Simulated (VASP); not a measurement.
A 63-atom supercell of GaAs (zinc blende) holds Ga vacancy in charge state +2. It is relaxed twice with PBE, and each geometry then gets one HSE06 calculation with the atoms fixed, with the total moment held at 1 and at 3 μB. The numbers are results of HSE06 screened hybrid, VASP's PBE PAW potentials (set 64) (plane waves; VASP), not measurements. Run with PREC = Normal, LREAL = Auto, ISYM = 0, NELECT = 251.0, EDIFF = 1E-5, 400 eV cut-off, 1×1×1 Γ-centred mesh, Gaussian smearing of 0.050 eV, potentials Ga As.

The cell is charged, with a uniform compensating background. The supercell is sampled at Γ alone, which is coarse: total energies, pressure and levels can be off, energies of defects by several tenths of an eV.

**Question.** Which spin state lies lower, and by how much?

**Answer.** The state with 1 μB lies lower, by 0.18 eV.

The cell is a supercell with a defect, built from GaAs (zinc blende). The cell's shape comes from a PBE relaxation.
